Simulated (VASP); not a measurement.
Here is the system:

```
MgSe
1.0
    0.00000     2.93291     2.93291
    2.93291     0.00000     2.93291
    2.93291     2.93291     0.00000
Mg Se
1 1
Direct
  0.00000   0.00000   0.00000
  0.25000   0.25000   0.25000
```

Method: LDA (Ceperley-Alder, Perdew-Zunger), VASP's LDA PAW potentials (set 64) (plane waves; VASP). Settings: 400 eV cut-off, 10×10×10 Γ-centred mesh, Gaussian smearing of 0.010 eV, potentials Mg Se.

What does the run give for the energy per atom (σ→0), band gap (on the k-mesh) with the smallest direct gap where there is one?

```json
{
  "band gap (on the k-mesh)": "2.58 eV",
  "smallest direct gap (on the k-mesh)": "2.58 eV",
  "energy per atom (σ→0)": "-4.235 eV/atom"
}
```

Only differences to runs with the same potentials and settings are physical.

The structure comes from a computed database's MgSe entry (F-43m); how it stands against other phases isn't given here. It was relaxed first.
